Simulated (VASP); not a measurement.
Computed with LDA (Ceperley-Alder, Perdew-Zunger), VASP's LDA PAW potentials (set 64) (plane waves; VASP).

The input files of a VASP run:

### INCAR
```
ENCUT = 500
NELM = 100   # most electronic steps
SIGMA = 0.05   # width (eV)
EDIFFG = -0.02   # ionic stop
IBRION = 2   # conjugate gradients
ALGO = Normal
LCHARG = .FALSE.
LMAXMIX = 4
ISIF = 3
LREAL = .FALSE.   # projection in real space or not
LWAVE = .FALSE.
SYSTEM = Mg2Ge
LASPH = .TRUE.   # aspherical one-centre terms
EDIFF = 1E-6   # SCF stop (eV)
PREC = Accurate
NSW = 40
ISMEAR = 0   # Gaussian
```

**KPOINTS**
```
kpoints
0
Gamma
 6 6 6
0 0 0
```

File POSCAR:
```
Mg2Ge
1.0
  0.0000000000   3.1341785091   3.1341785091
  3.1341785091   0.0000000000   3.1341785091
  3.1341785091   3.1341785091   0.0000000000
Mg Ge
2 1
Cart
  1.5670892545   1.5670892545   1.5670892545
  4.7012677636   4.7012677636   4.7012677636
  0.0000000000   0.0000000000   0.0000000000
```

POTCAR, in this order: Mg Ge_d (LDA.64 set). Program: vasp_std.

Q: What does the run give for the energy per atom (σ→0), band gap (on the k-mesh)?

A: 
* **energy per atom (σ→0)**: -3.290 eV/atom
* **band gap (on the k-mesh)**: 0.08 eV

### OSZICAR
```
...
DAV:   5    -0.104578609595E+02   -0.56468E-02   -0.56464E-02   547   0.279E+00    0.349E+00
DAV:   6    -0.997591210963E+01    0.48195E+00   -0.66323E-01   516   0.452E+00    0.179E+00
DAV:   7    -0.987212861318E+01    0.10378E+00   -0.30422E-01   506   0.375E+00    0.536E-01
DAV:   8    -0.986909949944E+01    0.30291E-02   -0.17097E-02   516   0.224E+00    0.116E-01
DAV:   9    -0.986873860520E+01    0.36089E-03   -0.15431E-03   521   0.751E-01    0.279E-02
DAV:  10    -0.986872258908E+01    0.16016E-04   -0.12288E-04   511   0.782E-02    0.773E-03
DAV:  11    -0.986872278532E+01   -0.19624E-06   -0.82023E-06   461   0.304E-02
   1 F= -.98687228E+01 E0= -.98685290E+01  d E =-.986872E+01
```

The compound is Mg2Ge in the antifluorite structure. It was relaxed first, which changed the volume by -6 %.
